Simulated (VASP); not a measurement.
Calculation: PBE GGA with D3 dispersion (Becke-Johnson damping), VASP's PBE PAW potentials (set 64) (plane waves; VASP).

Input for VASP

INCAR:
```
! general
SYSTEM   =  SnS2, 4 layers
PREC     =  Normal
ENCUT    =  400
LREAL    =  .FALSE.
LASPH    =  .TRUE.
SYMPREC  =  1E-4

! electronic loop
EDIFF    =  1E-5
NELM     =  100
NELMIN   =  4
ALGO     =  Normal
LMAXMIX  =  4

! smearing
ISMEAR   =  0
SIGMA    =  0.05

! functional
GGA      =  PE
IVDW     =  12

! ions
IBRION   =  2
NSW      =  60
ISIF     =  4
EDIFFG   =  -0.03

! output
LWAVE    =  .TRUE.
LCHARG   =  .FALSE.
```

File KPOINTS:
```
Automatic mesh
0
Gamma
12 12 1
0 0 0
```

**POSCAR**
```
SnS2, 4 layers
1.0
  3.6500000000   0.0000000000   0.0000000000
 -1.8250000000   3.1609930000   0.0000000000
  0.0000000000   0.0000000000  36.6500000000
S Sn
8 4
Cart
  1.8250018250   1.0536632797   7.9999986500
 -0.0000018250   2.1073297203  10.9499938000
  1.8250018250   1.0536632797  13.8999889500
 -0.0000018250   2.1073297203  16.8499841000
  1.8250018250   1.0536632797  19.8000159000
 -0.0000018250   2.1073297203  22.7500110500
  1.8250018250   1.0536632797  25.7000062000
 -0.0000018250   2.1073297203  28.6500013500
  0.0000000000   0.0000000000   9.4750145500
  0.0000000000   0.0000000000  15.3750048500
  0.0000000000   0.0000000000  21.2749951500
  0.0000000000   0.0000000000  27.1749854500
```

POTCAR, in this order: S Sn (PBE.64 set). Program: vasp_std.

What will the output report for the number of irreducible k-points (NKPTS), largest plane-wave count, number of space-group operations, FFT grid (NGX, NGY, NGZ)?

The number of irreducible k-points (NKPTS) is 19 and the largest plane-wave count comes out as 7758. The number of space-group operations is 12 and the FFT grid (NGX, NGY, NGZ) is 18 × 18 × 180.

The cell is a sheet with vacuum, built from SnS2 (1T layered).
